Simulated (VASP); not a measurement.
Calculation: LDA (Ceperley-Alder, Perdew-Zunger), VASP's LDA PAW potentials (set 64) (plane waves; VASP).

Input for VASP

File KPOINTS:
```
Automatic mesh
0
Gamma
11 11 7
0 0 0
```

POSCAR:
```
MnAs
3.4797550
  0.5000001010  -0.8660254623   0.0000000000
  0.5000001010   0.8660254623   0.0000000000
  0.0000000000   0.0000000000   1.5083920838
Mn As
2 2
Cart
  0.0000000000   0.0000000000   0.7541960419
  0.0000000000   0.0000000000   0.0000000000
  0.5000001010   0.2886757314   0.3770980209
  0.5000001010  -0.2886757314   1.1312940628
```

**INCAR**
```
ALGO = Normal
EDIFF = 1E-7
ENCUT = 400
ISIF = 2
ISMEAR = -5
ISPIN = 2
LASPH = .TRUE.
LCHARG = .TRUE.
LEFG = .TRUE.
LMAXMIX = 4
LORBIT = 11
LREAL = .FALSE.
LWAVE = .FALSE.
MAGMOM = 1.8 1.8 -0.1 -0.1
NEDOS = 601
NELM = 100
PREC = Accurate
SYSTEM = MnAs
```

POTCAR, in this order: Mn_pv As (LDA.64 set). Program: vasp_std.

**Question.** What will the output report for the number of irreducible k-points (NKPTS), number of bands (NBANDS), largest plane-wave count, number of space-group operations, FFT grid (NGX, NGY, NGZ)?

**Answer.** 
```yaml
number of irreducible k-points (NKPTS): 64
number of bands (NBANDS): 24
largest_plane_wave_count: 1014
number_of_space_group_operations: 24
FFT grid (NGX, NGY, NGZ): 24 × 24 × 36
```

The compound is MnAs in the NiAs type structure. It was relaxed first, which changed the volume by -19 %.
